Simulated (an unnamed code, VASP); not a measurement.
**Cs2TaF6: VASP beside the unnamed code**

Wanted: the spread between two codes on one cell, functional and k mesh. The cell is generated by rule, not measured, and may not be a known phase. The two relaxations start from unlike cells of this crystal (the structure described is the unnamed code's start), so only their ends are compared.

Main program and level: unnamed code; plane waves, with VASP 6.6.1 beside it; PBE.

The structure was built from a prototype and need not be the compound's stable phase.

### 1. Set-up

Symmetry: Fm-3m, No. 225, cubic system. Conventional cell: a = 9.156 Å, b = 9.156 Å, c = 9.156 Å, α = 90.00°, β = 90.00°, γ = 90.00°. Cs has 12 F at 3.24 Å nearest. Nearest to Ta lie 6 F at 2.08 Å. Nearest to F lie 1 Ta at 2.08 Å and 4 Cs at 3.24 Å. Farther neighbours and most contacts between anions are not listed.

Structure file:

```
Cs Ta F
1.0
     0.00000    4.57823    4.57823
     4.57823    0.00000    4.57823
     4.57823    4.57823    0.00000
Cs Ta F
2 1 6
Direct
  0.25000 0.25000 0.25000
  0.75000 0.75000 0.75000
  0.00000 0.00000 0.00000
  0.22716 0.22716 0.77284
  0.77284 0.77284 0.22716
  0.22716 0.77284 0.22716
  0.77284 0.22716 0.77284
  0.77284 0.22716 0.22716
  0.22716 0.77284 0.77284
```

### 2. VASP: relaxation of cell and atoms, PBE

The relaxed volume is the usual yardstick between codes: in a stiff, nearly cubic crystal its relative difference is about their pressure difference at one cell divided by the bulk modulus.

Lines of VASP's logs that name or quote its potential files are left out.

Contents of INCAR:

```
SYSTEM = Cs2TaF6
PREC = Accurate
ENCUT = 600
EDIFF = 1E-07
NELM = 120
ISMEAR = -1
SIGMA = 0.02
LREAL = .FALSE.
ALGO = Normal
GGA = PE
NBANDS = 44
LASPH = .TRUE.
LORBIT = 11
LWAVE = .FALSE.
LCHARG = .FALSE.
ISIF = 3
IBRION = 2
NSW = 80
EDIFFG = -0.005
GGA_COMPAT = .FALSE.
NELMIN = 4
KPAR = 2
```

Contents of POSCAR:

```
Cs2TaF6
1.0
    0.0000000000      4.6843027699      4.6843027699
    4.6843027699      0.0000000000      4.6843027699
    4.6843027699      4.6843027699      0.0000000000
Cs Ta F
2 1 6
Direct
    0.2500000000      0.2500000000      0.2500000000
    0.7500000000      0.7500000000      0.7500000000
    0.0000000000      0.0000000000      0.0000000000
    0.2137405453      0.2137405453      0.7862594547
    0.7862594547      0.7862594547      0.2137405453
    0.2137405453      0.7862594547      0.2137405453
    0.7862594547      0.2137405453      0.7862594547
    0.7862594547      0.2137405453      0.2137405453
    0.2137405453      0.7862594547      0.7862594547
```

Contents of KPOINTS:

```
Automatic mesh
0
Gamma
4 4 4
0 0 0
```

Potentials, in the order of the species: Cs_sv, Ta_pv and F (PBE family, release 64).

Run with:

```console
$ mpirun -np 2 vasp_std
```

Numbers of over 12 decimals in the logs are rounded to 6 here.

The log of the run:

```text
[banner, memory and clock lines left out]
running    2 mpi-ranks, on    1 nodes
 distrk:  each k-point on    1 cores,    2 groups
 distr:  one band on    1 cores,    1 groups

 POSCAR found type information on POSCAR CsTaF
 POSCAR found :  3 types and       9 ions
 LDA part: xc-table for (Slater+PW92), standard interpolation
 POSCAR, INCAR and KPOINTS ok, starting setup
 FFT: planning ... GRIDC
 FFT: planning ... GRID_SOFT
 FFT: planning ... GRID
 WAVECAR not read
 entering main loop
       N       E                     dE             d eps       ncg     rms          rms(c)
DAV:   1     0.626599824616E+03    0.62660E+03   -0.39521E+04   712   0.163E+03
DAV:   2    -0.124979395437E+02   -0.63910E+03   -0.62873E+03   872   0.373E+02
DAV:   3    -0.571326040290E+02   -0.44635E+02   -0.44438E+02   788   0.103E+02
DAV:   4    -0.577750959169E+02   -0.64249E+00   -0.63098E+00   864   0.130E+01
DAV:   5    -0.577843577206E+02   -0.92618E-02   -0.91689E-02   824   0.150E+00    0.282E+01
DAV:   6    -0.510972534936E+02    0.66871E+01   -0.40223E+01   796   0.377E+01    0.122E+01
DAV:   7    -0.510811013899E+02    0.16152E-01   -0.33717E+00   812   0.874E+00    0.844E+00
DAV:   8    -0.510455516182E+02    0.35550E-01   -0.30173E-01   808   0.362E+00    0.873E-01
DAV:   9    -0.510382444440E+02    0.73072E-02   -0.79490E-02   864   0.144E+00    0.248E-01
DAV:  10    -0.510403043082E+02   -0.20599E-02   -0.33212E-03   748   0.333E-01    0.117E-01
DAV:  11    -0.510409551776E+02   -0.65087E-03   -0.77800E-04   784   0.170E-01    0.269E-02
DAV:  12    -0.510409691032E+02   -0.13926E-04   -0.54840E-05   840   0.364E-02    0.109E-02
DAV:  13    -0.510409674435E+02    0.16597E-05   -0.13062E-05   804   0.159E-02    0.332E-03
DAV:  14    -0.510409679349E+02   -0.49138E-06   -0.19615E-06   876   0.695E-03    0.131E-03
DAV:  15    -0.510409678333E+02    0.10162E-06   -0.23634E-07   624   0.256E-03    0.508E-04
DAV:  16    -0.510409677182E+02    0.11505E-06   -0.24340E-08   520   0.883E-04    0.385E-04
DAV:  17    -0.510409677683E+02   -0.50029E-07   -0.46346E-09   424   0.376E-04
   1 F= -.51040968E+02 E0= -.51018649E+02  d E =-.510410E+02
[...]
2 F= -.51040993E+02 E0= -.51018708E+02  d E =-.253521E-04
[...]
3 F= -.51040997E+02 E0= -.51018703E+02  d E =-.295586E-04
[...]
4 F= -.51041030E+02 E0= -.51018744E+02  d E =-.323971E-04
 ZBRENT: can't locate minimum, use default step
 trial-energy change:   -0.000032  1 .order   -0.000034   -0.000037   -0.000030
 step:   3.7785(harm=  5.6298)  dis= 0.00191  next Energy=   -51.041106 (dE=-0.109E-03)
 bond charge predicted
       N       E                     dE             d eps       ncg     rms          rms(c)
DAV:   1    -0.510432806954E+02   -0.22510E-02   -0.14291E-01   736   0.220E+00    0.352E-01
DAV:   2    -0.510413454211E+02    0.19353E-02   -0.82882E-03   732   0.466E-01    0.803E-02
DAV:   3    -0.510411138798E+02    0.23154E-03   -0.46251E-04   852   0.130E-01    0.437E-02
DAV:   4    -0.510410833210E+02    0.30559E-04   -0.11570E-04   920   0.554E-02    0.238E-02
DAV:   5    -0.510410852132E+02   -0.18922E-05   -0.11335E-05   856   0.187E-02    0.514E-03
DAV:   6    -0.510410859862E+02   -0.77297E-06   -0.18866E-06   816   0.758E-03    0.200E-03
DAV:   7    -0.510410861347E+02   -0.14851E-06   -0.24757E-07   640   0.276E-03    0.377E-04
DAV:   8    -0.510410861288E+02    0.58690E-08   -0.22278E-08   468   0.957E-04
   5 F= -.51041086E+02 E0= -.51018825E+02  d E =-.888020E-04
 curvature:  -3.53 expect dE=-0.912E-05 dE for cont linesearch -0.723E-05
 trial: gam=-0.18875 g(F)=  0.241E-05 g(S)=  0.172E-06 ort = 0.109E-04 (trialstep = 0.151E+01)
 search vector abs. value=  0.535E-06
 reached required accuracy - stopping structural energy minimisation
```

Hardware: 2 MPI ranks of Intel Xeon Platinum 8488C (Sapphire Rapids), shared host.

Parts of OUTCAR (step 2):

```text
ion  position               nearest neighbor table
   1  0.250  0.250  0.250-
   2  0.750  0.750  0.750-
   3  0.000  0.000  0.000-   4 2.00   5 2.00   6 2.00   7 2.00   8 2.00   9 2.00
   4  0.214  0.214  0.786-   3 2.00
   5  0.786  0.786  0.214-   3 2.00
   6  0.214  0.786  0.214-   3 2.00
   7  0.786  0.214  0.786-   3 2.00
   8  0.786  0.214  0.214-   3 2.00
   9  0.214  0.786  0.786-   3 2.00

  LATTYP: Found a face centered cubic cell.
 ALAT       =     9.3686055398

 Subroutine GETGRP returns: Found 48 space group operations
 (whereof 48 operations were pure point group operations)

The static configuration has the point symmetry O_h .

 Found      8 irreducible k-points:

   k-points           NKPTS =      8   k-points in BZ     NKDIM =      8   number of bands    NBANDS=     44

   dimension x,y,z NGX =    54 NGY =   54 NGZ =   54
   dimension x,y,z NGXF=   108 NGYF=  108 NGZF=  108

   ENCUT  =  600.0 eV  44.10 Ry    6.64 a.u.  13.23 13.23 13.23*2*pi/ulx,y,z

   NELECT =      71.0000    total number of electrons

 k-points in reciprocal lattice and weights: Automatic mesh
   0.00000000  0.00000000  0.00000000       0.016
   0.25000000  0.00000000  0.00000000       0.125
   0.50000000  0.00000000  0.00000000       0.062
   0.25000000  0.25000000  0.00000000       0.094
   0.50000000  0.25000000  0.00000000       0.375
  -0.25000000  0.25000000  0.00000000       0.188
   0.50000000  0.50000000  0.00000000       0.047
  -0.25000000  0.50000000  0.25000000       0.094

 average (electrostatic) potential at core
       1 -50.3403       2 -50.3403       3 -43.0771       4 -79.3145       5 -79.3145
       6 -79.3145       7 -79.3145       8 -79.3145       9 -79.3145

 E-fermi :   3.2380

 k-point     1 :       0.0000    0.0000    0.0000
  band No.  band energies     occupation
    ...
     34      -3.5569      2.00000
     35      -3.5569      2.00000
     36       3.2243      1.32975
     37       3.2243      1.32975
     38       3.2243      1.32975
     39       3.6514      0.00000
     40       5.2056      0.00000
     41       5.2056      0.00000
     42       5.8930      0.00000
     43       5.8930      0.00000
    ...

 k-point     2 :       0.2500    0.0000    0.0000
  band No.  band energies     occupation
    ...
     34      -3.5778      2.00000
     35      -3.5778      2.00000
     36       3.2482      0.75040
     37       3.2482      0.75040
     38       3.2555      0.58923
     39       4.2337      0.00000
     40       5.5693      0.00000
     41       5.5693      0.00000
     42       5.9376      0.00000
     43       6.1915      0.00000
    ...

 k-point     3 :       0.5000    0.0000    0.0000
  band No.  band energies     occupation
    ...
     31      -3.8216      2.00000
     32      -3.8216      2.00000
     33      -3.6046      2.00000
     34      -3.6046      2.00000
     35      -3.6021      2.00000
     36       3.2688      0.35290
     37       3.2688      0.35290
     38       3.2896      0.14102
     39       5.3545      0.00000
     40       5.5044      0.00000
    ...

  Total       -0.0032707     -0.0032707     -0.0032707      0.0000000      0.0000000      0.0000000
  in kB       -0.0255741     -0.0255741     -0.0255741      0.0000000      0.0000000      0.0000000
  external PRESSURE =      -0.0255741 kB  Pullay stress =       0.0000000 kB

  energy-cutoff  :      600.00
  volume of cell :      204.90
      direct lattice vectors                 reciprocal lattice vectors
     0.000000000  4.679222167  4.679222167    -0.106855367  0.106855367  0.106855367
     4.679222167 -0.000000000  4.679222167     0.106855367 -0.106855367  0.106855367
     4.679222167  4.679222167  0.000000000     0.106855367  0.106855367 -0.106855367

 POSITION                                       TOTAL-FORCE (eV/Angst)
 -----------------------------------------------------------------------------------
      2.33961      2.33961      2.33961         0.000000     -0.000000      0.000000
      7.01883      7.01883      7.01883        -0.000000     -0.000000      0.000000
      0.00000      0.00000      0.00000         0.000000     -0.000000      0.000000
      4.67922      4.67922      2.00211         0.000000     -0.000000      0.002888
      4.67922      4.67922      7.35633         0.000000     -0.000000     -0.002888
      4.67922      2.00211      4.67922         0.000000      0.002888      0.000000
      4.67922      7.35633      4.67922         0.000000     -0.002888     -0.000000
      2.00211      4.67922      4.67922         0.002888     -0.000000      0.000000
      7.35633      4.67922      4.67922        -0.002888     -0.000000     -0.000000
 -----------------------------------------------------------------------------------
    total drift:                                0.000000      0.000000      0.000000

  FREE ENERGIE OF THE ION-ELECTRON SYSTEM (eV)
  ---------------------------------------------------
  free  energy   TOTEN  =       -51.0410861288 eV

  energy  without entropy=      -50.9965647133  energy(sigma->0) =      -51.01882542

 reached required accuracy - stopping structural energy minimisation

 total charge
# of ion       s       p       d       tot
------------------------------------------
    1        1.830   4.720   0.016   6.566
    2        1.830   4.720   0.016   6.566
    3        0.284   6.253   2.174   8.710
    4        1.734   4.351   0.000   6.085
    5        1.734   4.351   0.000   6.085
    6        1.734   4.351   0.000   6.085
    7        1.734   4.351   0.000   6.085
    8        1.734   4.351   0.000   6.085
    9        1.734   4.351   0.000   6.085
--------------------------------------------------
tot         14.349  41.800   2.205  58.354

[... 3 further parts left out ...]
```

(Continued in part 2 of 2.)

[Lines on the potential files, build, host, timing and source positions are cut from VASP's logs without a mark.]

[Logs are printed without paths, hosts, clocks, repeated set-up lines and the standing remarks that a program may print on its own settings, such as how far it seeks lower states.]

[Hosts, paths, dates, database ids (printed as entryN), source tags and the programs' standing remarks are cut or masked in the printed files.]

[VASP runs that did not converge can be left out without a line of their own.]
